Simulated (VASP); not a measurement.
Wanted: the native input for a VASP 6.6.1 run.

* Task: single point
* Functional: PBE
* Potentials or basis: VASP PAW PBE potentials, release 64 (Zr_sv, F, Cs_sv)
* Cutoff: 520 eV
* k mesh: 3 × 3 × 3
* Occupations: fermi-dirac, width 0.05 eV
* Spin: no spin polarisation
* Dipole correction: no
* Further INCAR settings: ALGO = Fast; EDIFF = 1e-06; NBANDS = 46

The structure of Cs2ZrF6 lies in POSCAR:

```
Cs2ZrF6
1.0
    3.1931260000      5.6124690000      0.0661820000
   -3.2573110000      5.6495260000     -0.0204410000
    0.0677030000      0.0206410000      4.8733220000
Zr F Cs
1 6 2
Direct
    1.0031392767      1.0033917163      1.0145011076
    0.1298594027      0.7059888854      0.2256462355
    0.1632026751      0.1250088380      0.2331943644
    0.6954187030      0.1522474209      0.2151700398
    0.8749777274      0.2836351922      0.7811751432
    0.3083824446      0.8320093368      0.7666154085
    0.8431396977      0.8536899493      0.7443447416
    0.3290881672      0.3164673006      0.6949091800
    0.6519962651      0.6812249204      0.3453938611
```

The cell was built by a generator and needn't be a form met in nature.

The input as run:

INCAR

```
SYSTEM = Cs2ZrF6
ALGO = Fast ; EDIFF = 1E-6
ENCUT = 520 ; GGA = PE
ISIF = 2 ; ISMEAR = -1
LASPH = .TRUE. ; LCHARG = .FALSE.
LREAL = .FALSE. ; LWAVE = .FALSE.
NBANDS = 46 ; NELM = 100
PREC = Accurate ; SIGMA = 0.05
```

KPOINTS

```
k-points
0
G
  3 3 3
  0 0 0
```

Potentials or basis: VASP PAW PBE potentials, release 64 (Zr_sv, F, Cs_sv).

Launch:

```console
$ cat potpaw_PBE.64/Zr_sv/POTCAR potpaw_PBE.64/F/POTCAR potpaw_PBE.64/Cs_sv/POTCAR > POTCAR
$ mpirun -np 1 vasp_std > vasp.out
```

It gave:

```yaml
Pressure: 4.0 GPa
Largest_force: 3.172 eV/Å
Band_gap_on_the_k_mesh: 6.52 eV, direct
```

Caveat: the k mesh is coarse (spacing up to 0.43 Å⁻¹), so the values aren't converged; spin-orbit coupling is left out, which moves the levels of the heavy elements; an odd mesh through Γ misses points on the zone boundary, where band edges often lie; forces of over 1 eV/Å show positions far from the minimum, so gaps and moduli don't describe the material at rest.

Wall time 2.9 min on 1 thread of Intel(R) Xeon(R) 6975P-C (Granite Rapids), with other jobs on the host, peak memory 0.34 GiB.
